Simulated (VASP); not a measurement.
# SiCF2 in VASP: a series of runs

The runs below take SiCF2 through single point, with PBE+D3(BJ).

Everything below comes from runs of VASP 6.6.1. Logs are shortened: lines on timing, memory, paths and dates and some standing lists are left out, and cuts for length are marked.

### 1 The slab as given

The cell holds a slab with vacuum, 4 atoms: a = 3.153 Å, b = 3.153 Å, c = 32.000 Å, α = 90.00°, β = 90.00°, γ = 120.00°.

The cell was built by a generator and needn't be a form met in nature.

### 2 Single point, PBE+D3(BJ)

Input file INCAR:

```
PREC = Accurate ; ENCUT = 520
EDIFF = 1E-6 ; ISMEAR = 0
SIGMA = 0.02 ; LREAL = False
LASPH = True ; NELM = 80
ALGO = Normal ; ISIF = 2
LWAVE = False ; LCHARG = True
LDIPOL = True ; IDIPOL = 3
DIPOL = 0.5 0.5 0.497 ; GGA = PE
IVDW = 12 ; LELF = True
LVHAR = True ; LVACPOTAV = True
NBANDS = 19
```

Input file KPOINTS:

```
Automatic mesh
0
Gamma
  12 12 1
```

Input file POSCAR:

```
SiCF2
1.0
    3.1533814347      0.0000000000      0.0000000000
   -1.5766907174      2.7309084303      0.0000000000
    0.0000000000      0.0000000000     32.0000000000
C Si F
1 1 2
Direct
    0.3333333333      0.6666666667      0.5074866326
    0.6666666667      0.3333333333      0.4896668692
    0.3333333333      0.6666666667      0.5522974704
    0.6666666667      0.3333333333      0.4396115278
```

Potentials or basis: VASP PAW PBE potentials, release 64 (C, Si, F).

Command:

```console
$ cat potpaw_PBE.64/C/POTCAR potpaw_PBE.64/Si/POTCAR potpaw_PBE.64/F/POTCAR > POTCAR
$ mpirun -np 1 vasp_std > vasp.out
```

OUTCAR:

```text
PREC = Accurate
   ENCUT = 520
   EDIFF = 1E-6
   ISMEAR = 0
   LREAL = False
   LASPH = True
   NELM = 80
   ISIF = 2
   GGA = PE
   IVDW = 12
 IVDW          = 12

 ion  position               nearest neighbor table
   1  0.333  0.667  0.507-   3 1.43   2 1.91   2 1.91   2 1.91
   2  0.667  0.333  0.490-   4 1.60   1 1.91   1 1.91   1 1.91
   3  0.333  0.667  0.552-   1 1.43
   4  0.667  0.333  0.440-   2 1.60

  LATTYP: Found a hexagonal cell.
 ALAT       =     3.1533814347
 C/A-ratio  =    10.1478367469

  Lattice vectors:

 A1 = (   3.1533814347,   0.0000000000,   0.0000000000)
 A2 = (  -1.5766907174,   2.7309084303,   0.0000000000)
 A3 = (   0.0000000000,   0.0000000000,  32.0000000000)

Analysis of symmetry for initial positions (statically):
=====================================================================
 Subroutine PRICEL returns:
 Original cell was already a primitive cell.

 Routine SETGRP: Setting up the symmetry group for a
 hexagonal supercell.

 Subroutine GETGRP returns: Found  6 space group operations
 (whereof  6 operations were pure point group operations)
 out of a pool of 24 trial point group operations.

The static configuration has the point symmetry C_3v.

Analysis of symmetry for dynamics (positions and initial velocities):
=====================================================================
 Subroutine PRICEL returns:
 Original cell was already a primitive cell.

 Routine SETGRP: Setting up the symmetry group for a
 hexagonal supercell.

 Subroutine GETGRP returns: Found  6 space group operations
 (whereof  6 operations were pure point group operations)
 out of a pool of 24 trial point group operations.

The dynamic configuration has the point symmetry C_3v.

 Subroutine INISYM returns: Found  6 space group operations
 (whereof  6 operations are pure point group operations),
 and found     1 'primitive' translations

----------------------------------------------------------------------------------------

                                     Primitive cell

  volume of cell :     275.5711

  direct lattice vectors                    reciprocal lattice vectors
     3.153381435  0.000000000  0.000000000     0.317119898  0.183089259  0.000000000
    -1.576690717  2.730908430  0.000000000     0.000000000  0.366178517  0.000000000
     0.000000000  0.000000000 32.000000000     0.000000000  0.000000000  0.031250000

  length of vectors
     3.153381435  3.153381435 32.000000000     0.366178517  0.366178517  0.031250000

  position of ions in fractional coordinates (direct lattice)
     0.333333333  0.666666667  0.507486633
     0.666666667  0.333333333  0.489666869
     0.333333333  0.666666667  0.552297470
     0.666666667  0.333333333  0.439611528

  ion indices of the primitive-cell ions
   primitive index   ion index
                 1           1
                 2           2
                 3           3
                 4           4

----------------------------------------------------------------------------------------

 KPOINTS: Automatic mesh

Automatic generation of k-mesh.
 Grid dimensions read from file:
 generate k-points for:   12   12    1

 Generating k-lattice:

  Cartesian coordinates                     Fractional coordinates (reciprocal lattice)
     0.026426658  0.015257438  0.000000000     0.083333333  0.000000000  0.000000000
     0.000000000  0.030514876  0.000000000     0.000000000  0.083333333  0.000000000
     0.000000000  0.000000000  0.031250000     0.000000000  0.000000000  1.000000000

  Length of vectors
     0.030514876  0.030514876  0.031250000

  Shift w.r.t. Gamma in fractional coordinates (k-lattice)
     0.000000000  0.000000000  0.000000000

 Subroutine IBZKPT returns following result:
 ===========================================

 Found     19 irreducible k-points:

 Following reciprocal coordinates:
            Coordinates               Weight
  0.000000  0.000000  0.000000      1.000000
  0.083333  0.000000  0.000000      6.000000
  0.166667 -0.000000  0.000000      6.000000
  0.250000  0.000000  0.000000      6.000000
  0.333333 -0.000000  0.000000      6.000000
  0.416667 -0.000000  0.000000      6.000000
[... 11 lines left out ...]
  0.333333  0.250000  0.000000     12.000000
  0.333333  0.333333  0.000000      2.000000
   k-points           NKPTS =     19   k-points in BZ     NKDIM =     19   number of bands    NBANDS=     19
   number of dos      NEDOS =    301   number of ions     NIONS =      4
   total plane-waves  NPLWV = 138240
   dimension x,y,z NGX =    24 NGY =   24 NGZ =  240
   dimension x,y,z NGXF=    48 NGYF=   48 NGZF=  480
   ions per type =               1   1   2
   NGX,Y,Z   is equivalent  to a cutoff of  12.65, 12.65, 12.47 a.u.
   NGXF,Y,Z  is equivalent  to a cutoff of  25.31, 25.31, 24.94 a.u.
 SYSTEM =  unknown system
   PREC   = accura    normal or accurate (medium, high low for compatibility)
   ISTART =      0    job   : 0-new  1-cont  2-samecut
   ICHARG =      2    charge: 1-file 2-atom 10-const
   ISPIN  =      1    spin polarized calculation?
   LNONCOLLINEAR =      F non collinear calculations
   LSORBIT =      F    spin-orbit coupling
   LASPH  =      T    aspherical Exc in radial PAW
   ENCUT  =  520.0 eV  38.22 Ry    6.18 a.u.   5.86  5.86 59.50*2*pi/ulx,y,z
   NELM   =     80;   NELMIN=  2; NELMDL= -5     # of ELM steps
   EDIFF  = 0.1E-05   stopping-criterion for ELM
   LREAL  =      F    real-space projection
   EDIFFG = 0.1E-04   stopping-criterion for IOM
   NSW    =      0    number of steps for IOM
   IBRION =     -1    ionic relax: 0-MD 1-quasi-New 2-CG
   NFREE  =      0    steps in history (QN), initial steepest desc. (CG)
   ISIF   =      2    stress and relaxation
   ISYM   =      2    0-nonsym 1-usesym 2-fastsym
   POTIM  = 0.5000    time-step for ionic-motion
   TEBEG  =    0.0;   TEEND  =   0.0 temperature during run
   PSTRESS=    0.0 pullay stress
   NELECT =      22.0000    total number of electrons
   NUPDOWN=      -1.0000    fix difference up-down
   EMIN   =  10.00;   EMAX   =-10.00  energy-range for DOS
   EFERMI =   0.00;   METHOD = LEGACY
   ISMEAR =     0;   SIGMA  =   0.02  broadening in eV -4-tet -1-fermi 0-gaus
   EFERMI_NEDOS =   21; number of points for ismear=-14 and -15
   IALGO  =     38    algorithm
   IMIX   =      4    mixing-type and parameters
     AMIX     =   0.40;   BMIX     =  1.00
     AMIX_MAG =   1.60;   BMIX_MAG =  1.00
  volume/ion in A,a.u.               =      68.89       464.91
  Fermi-wavevector in a.u.,A,eV,Ry     =   0.704917  1.332100  6.760839  0.496908
  Thomas-Fermi vector in A             =   1.790288
   LORBIT       =      0    0 simple, 1 ext, 2 COOP (PROOUT), +10 PAW based schemes
   GGA     = PE    functional components
   LHFCALC =     F    Hartree Fock is set to
   AEXX    =    0.0000 exact exchange contribution
   IVDW    =    12    specifies the selected vdW correction
   LEPSILON=     F    determine dielectric tensor
   LRPA    =     F    only Hartree local field effects (RPA)
 non-spin polarized calculation
 Gauss-broadening in eV      SIGMA  =   0.02
  energy-cutoff  :      520.00
  volume of cell :      275.57
 maximum number of plane-waves:      7470
 NGX is ok and might be reduce to    24
   NGX = 11   NGY = 11   NGZ =119

 number of electron      21.9999976 magnetization

 dipolmoment           0.000000      0.000000     -0.004306 electrons x Angstroem

 Free energy of the ion-electron system (eV)
  ---------------------------------------------------
  ext. energy  EPLUGINS =         0.00000000
  ---------------------------------------------------
  free energy    TOTEN  =       -23.48198821 eV

  energy without entropy =      -23.48198821  energy(sigma->0) =      -23.48198821

 E-fermi :  -5.7447     XC(G=0):  -1.9493

 val. band max:       -5.8588745065   @ k =   0.0000   0.0000   0.0000
 cond. band min:      -3.9334899089   @ k =   0.0000   0.0000   0.0000
 fundamental gap:      1.9253845976
 Fermi energy:        -5.7446856453

 k-point     1 :       0.0000    0.0000    0.0000
  band No.  band energies     occupation
      1     -30.0929      2.00000
      2     -29.9179      2.00000
      3     -18.8768      2.00000
      4     -13.2854      2.00000
      5     -11.3117      2.00000
      6     -10.2325      2.00000
[... 11 lines left out ...]
     18       1.7678      0.00000
     19       2.0806      0.00000

 k-point     2 :       0.0833    0.0000    0.0000
  band No.  band energies     occupation
      1     -30.0795      2.00000
      2     -29.9079      2.00000
      3     -18.7904      2.00000
      4     -13.2707      2.00000
      5     -11.3368      2.00000
      6     -10.4162      2.00000
[... 11 lines left out ...]
     18       1.9116      0.00000
     19       2.2220      0.00000

 k-point     3 :       0.1667   -0.0000    0.0000
  band No.  band energies     occupation
      1     -30.0427      2.00000
      2     -29.8804      2.00000
      3     -18.5350      2.00000
      4     -13.2404      2.00000
      5     -11.4223      2.00000
      6     -10.8975      2.00000
[... 11 lines left out ...]
     18       2.6304      0.00000
     19       2.6941      0.00000

 k-point     4 :       0.2500    0.0000    0.0000
  band No.  band energies     occupation
      1     -29.9919      2.00000
      2     -29.8429      2.00000
      3     -18.1243      2.00000
      4     -13.2530      2.00000
      5     -11.7076      2.00000
      6     -11.3861      2.00000
[... 297 lines left out ...]
     18       5.0928      0.00000
     19       5.5346      0.00000

 k-point    18 :       0.3333    0.2500    0.0000
  band No.  band energies     occupation
      1     -29.8697      2.00000
      2     -29.7535      2.00000
      3     -16.5268      2.00000
      4     -13.9320      2.00000
      5     -12.3790      2.00000
      6     -12.0009      2.00000
[... 11 lines left out ...]
     18       6.2712      0.00000
     19       6.6570      0.00000

 k-point    19 :       0.3333    0.3333    0.0000
  band No.  band energies     occupation
      1     -29.8628      2.00000
      2     -29.7484      2.00000
      3     -16.3900      2.00000
      4     -13.9048      2.00000
      5     -12.4970      2.00000
      6     -12.0919      2.00000
[... 11 lines left out ...]
     18       7.1233      0.00000
     19       7.2940      0.00000

------------------------ aborting loop because EDIFF is reached ----------------------------------------

 Edisp (eV)   -0.36801

 E8    (eV) :    -0.1324

  FORCE on cell =-STRESS in cart. coord.  units (eV):
  Direction    XX          YY          ZZ          XY          YZ          ZX
  --------------------------------------------------------------------------------------
  -------------------------------------------------------------------------------------
  Total      -0.08323    -0.08323     0.67588     0.00000    -0.00000     0.00000
  in kB      -0.48387    -0.48387     3.92958     0.00000    -0.00000     0.00000
  external pressure =        0.99 kB  Pullay stress =        0.00 kB

 VOLUME and BASIS-vectors are now :
 -----------------------------------------------------------------------------
  energy-cutoff  :      520.00
  volume of cell :      275.57
      direct lattice vectors                 reciprocal lattice vectors
     3.153381435  0.000000000  0.000000000     0.317119898  0.183089259  0.000000000
    -1.576690717  2.730908430  0.000000000     0.000000000  0.366178517  0.000000000
     0.000000000  0.000000000 32.000000000     0.000000000  0.000000000  0.031250000

 POSITION                                       TOTAL-FORCE (eV/Angst)
 -----------------------------------------------------------------------------------
     -0.00000      1.82061     16.23957        -0.000000      0.000000     -0.267752
      1.57669      0.91030     15.66934         0.000000      0.000000      0.208159
     -0.00000      1.82061     17.67352         0.000000     -0.000000      0.284734
      1.57669      0.91030     14.06757        -0.000000      0.000000     -0.225141
 -----------------------------------------------------------------------------------
    total drift:                               -0.000000     -0.000000      0.001492

  FREE ENERGIE OF THE ION-ELECTRON SYSTEM (eV)
  ---------------------------------------------------
  free  energy   TOTEN  =       -23.8499932205 eV

  energy  without entropy=      -23.8499932205  energy(sigma->0) =      -23.84999322

 vacuum level on the upper side and lower side of the slab         1.694         1.784
```

It took 2.5 min on 1 thread of Intel Xeon Platinum 8488C (Sapphire Rapids), shared host; peak memory 0.41 GiB.

Results:

```yaml
Free_energy: -23.8500 eV
Largest_force: 0.285 eV/Å
Band_gap_on_the_k_mesh: 1.93 eV, direct
Dispersion_energy_per_atom: -0.092 eV
Ionisation_potential_of_the_upper_face: 7.55 eV
```

Forces on the atoms (eV/Å):
```
C    0.000  0.000 -0.268
Si   0.000  0.000  0.208
F    0.000  0.000  0.285
F    0.000  0.000 -0.225
```

Expect the measured gap to be larger: semilocal functionals such as PBE lack the derivative discontinuity.

### 3 Single point, PBE+D3(BJ)

Input file INCAR:

```
SYSTEM = SiCF2
  PREC = Accurate
  ENCUT = 520
  EDIFF = 1E-7
  ISMEAR = 0
  SIGMA = 0.02
  LREAL = .False.
  LASPH = .True.
  NELM = 60
  ALGO = Normal
  ISIF = 2
  LWAVE = .False.
  LCHARG = .False.
  LDIPOL = .True.
  IDIPOL = 3
  DIPOL = 0.5 0.5 0.497
  GGA = PE
  IVDW = 12
  NBANDS = 19
```

Input file KPOINTS:

```
regular mesh
0
Gamma
  12 12 1
  0 0 0
```

POSCAR is that of step 2.

Potentials or basis: VASP PAW PBE potentials, release 64 (C, Si, F).

Command:

```console
$ cat potpaw_PBE.64/C/POTCAR potpaw_PBE.64/Si/POTCAR potpaw_PBE.64/F/POTCAR > POTCAR
$ mpirun -np 1 vasp_std > vasp.out
```

OUTCAR:

```text
SYSTEM = SiCF2
   PREC = Accurate
   ENCUT = 520
   EDIFF = 1E-7
   ISMEAR = 0
   LREAL = .False.
   LASPH = .True.
   NELM = 60
   ISIF = 2
   GGA = PE
   IVDW = 12
 IVDW          = 12

 ion  position               nearest neighbor table
   1  0.333  0.667  0.507-   3 1.43   2 1.91   2 1.91   2 1.91
   2  0.667  0.333  0.490-   4 1.60   1 1.91   1 1.91   1 1.91
   3  0.333  0.667  0.552-   1 1.43
   4  0.667  0.333  0.440-   2 1.60

  LATTYP: Found a hexagonal cell.
 ALAT       =     3.1533814347
 C/A-ratio  =    10.1478367469

  Lattice vectors:

 A1 = (   3.1533814347,   0.0000000000,   0.0000000000)
 A2 = (  -1.5766907174,   2.7309084303,   0.0000000000)
 A3 = (   0.0000000000,   0.0000000000,  32.0000000000)

Analysis of symmetry for initial positions (statically):
=====================================================================
 Subroutine PRICEL returns:
 Original cell was already a primitive cell.

 Routine SETGRP: Setting up the symmetry group for a
 hexagonal supercell.

 Subroutine GETGRP returns: Found  6 space group operations
 (whereof  6 operations were pure point group operations)
 out of a pool of 24 trial point group operations.

The static configuration has the point symmetry C_3v.

Analysis of symmetry for dynamics (positions and initial velocities):
=====================================================================
 Subroutine PRICEL returns:
 Original cell was already a primitive cell.

 Routine SETGRP: Setting up the symmetry group for a
 hexagonal supercell.

 Subroutine GETGRP returns: Found  6 space group operations
 (whereof  6 operations were pure point group operations)
 out of a pool of 24 trial point group operations.

The dynamic configuration has the point symmetry C_3v.

 Subroutine INISYM returns: Found  6 space group operations
 (whereof  6 operations are pure point group operations),
 and found     1 'primitive' translations

[... 118 lines left out ...]
   LHFCALC =     F    Hartree Fock is set to
   AEXX    =    0.0000 exact exchange contribution
   IVDW    =    12    specifies the selected vdW correction
   LEPSILON=     F    determine dielectric tensor
   LRPA    =     F    only Hartree local field effects (RPA)
 non-spin polarized calculation
 Gauss-broadening in eV      SIGMA  =   0.02
  energy-cutoff  :      520.00
  volume of cell :      275.57
 maximum number of plane-waves:      7470
 NGX is ok and might be reduce to    24
   NGX = 11   NGY = 11   NGZ =119

 number of electron      21.9999976 magnetization

 dipolmoment           0.000000      0.000000     -0.004294 electrons x Angstroem

 Free energy of the ion-electron system (eV)
  ---------------------------------------------------
  ext. energy  EPLUGINS =         0.00000000
  ---------------------------------------------------
  free energy    TOTEN  =       -23.48198847 eV

  energy without entropy =      -23.48198847  energy(sigma->0) =      -23.48198847

 E-fermi :  -5.7441     XC(G=0):  -1.9420

 val. band max:       -5.8588712749   @ k =   0.0000   0.0000   0.0000
 cond. band min:      -3.9334803640   @ k =   0.0000   0.0000   0.0000
 fundamental gap:      1.9253909109
 Fermi energy:        -5.7440766808

 k-point     1 :       0.0000    0.0000    0.0000
  band No.  band energies     occupation
      1     -30.0929      2.00000
      2     -29.9179      2.00000
      3     -18.8767      2.00000
      4     -13.2854      2.00000
      5     -11.3117      2.00000
      6     -10.2324      2.00000
[... 395 lines left out ...]
      6     -12.0919      2.00000
[... 11 lines left out ...]
     18       7.1240      0.00000
     19       7.2949      0.00000

------------------------ aborting loop because EDIFF is reached ----------------------------------------

 vacuum level on the upper side and lower side of the slab       (xc-potential included)        -0.056         0.032

 Edisp (eV)   -0.36801

 E8    (eV) :    -0.1324

  FORCE on cell =-STRESS in cart. coord.  units (eV):
  Direction    XX          YY          ZZ          XY          YZ          ZX
  --------------------------------------------------------------------------------------
  -------------------------------------------------------------------------------------
  Total      -0.08308    -0.08308     0.67602     0.00000     0.00000     0.00000
  in kB      -0.48300    -0.48300     3.93041     0.00000     0.00000     0.00000
  external pressure =        0.99 kB  Pullay stress =        0.00 kB

 VOLUME and BASIS-vectors are now :
 -----------------------------------------------------------------------------
  energy-cutoff  :      520.00
  volume of cell :      275.57
      direct lattice vectors                 reciprocal lattice vectors
     3.153381435  0.000000000  0.000000000     0.317119898  0.183089259  0.000000000
    -1.576690717  2.730908430  0.000000000     0.000000000  0.366178517  0.000000000
     0.000000000  0.000000000 32.000000000     0.000000000  0.000000000  0.031250000

 POSITION                                       TOTAL-FORCE (eV/Angst)
 -----------------------------------------------------------------------------------
     -0.00000      1.82061     16.23957        -0.000000      0.000000     -0.267734
      1.57669      0.91030     15.66934        -0.000000     -0.000000      0.208168
     -0.00000      1.82061     17.67352        -0.000000     -0.000000      0.284695
      1.57669      0.91030     14.06757         0.000000      0.000000     -0.225129
 -----------------------------------------------------------------------------------
    total drift:                               -0.000000     -0.000000      0.001504

  FREE ENERGIE OF THE ION-ELECTRON SYSTEM (eV)
  ---------------------------------------------------
  free  energy   TOTEN  =       -23.8499934843 eV

  energy  without entropy=      -23.8499934843  energy(sigma->0) =      -23.84999348

 vacuum level on the upper side and lower side of the slab         1.681         1.770
```

Run time: 2.1 min. Hardware: 1 thread of Intel Xeon Platinum 8488C (Sapphire Rapids), shared host; peak memory 0.41 GiB.

Results:

```
Free energy                : -23.8500 eV
Largest force              : 0.285 eV/Å
Band gap on the k mesh     : 1.93 eV, direct
Dispersion energy per atom : -0.092 eV
```

Forces in eV/Å, atoms in the order of the input:
```
C    0.000  0.000 -0.268
Si   0.000  0.000  0.208
F    0.000  0.000  0.285
F    0.000  0.000 -0.225
```

(Continued in part 2 of 2.)
